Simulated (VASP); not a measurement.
Here is the system:

```
TiN
1.0
    0.00000     2.10317     2.10317
    2.10317     0.00000     2.10317
    2.10317     2.10317     0.00000
Ti N
1 1
Direct
  0.00000   0.00000   0.00000
  0.50000   0.50000   0.50000
```

The numbers are results of PBEsol GGA, VASP's PBE PAW potentials (set 64) (plane waves; VASP), not measurements. Settings: 600 eV cut-off, 14×14×14 Γ-centred mesh, first-order Methfessel-Paxton smearing of 0.10 eV, potentials Ti_sv N.

Each relaxation starts from this cell; other phases were not tried.

### Question
The cell is relaxed at 10 GPa. What happens?

### Answer
The volume per atom goes from 9.30 to 9.02 Å³ (-3.1 %), and the conventional cubic cell becomes a = b = c = 4.163 Å, α = β = γ = 90.00°, space group Fm-3m.

### Question
The cell is relaxed at 20 GPa. What happens?

### Answer
The volume per atom goes from 9.30 to 8.77 Å³ (-5.8 %), and the conventional cubic cell becomes a = 4.1241 Å, b = 4.1241 Å, c = 4.1241 Å, α = 90.00°, β = 90.00°, γ = 90.00°, space group Fm-3m.

Failed runs are left out, and for metals the shear rows, which the mesh's noise covers.

The compound is TiN in the rock salt structure. The electron count is odd and the run is not spin-polarised, which forces a metal.
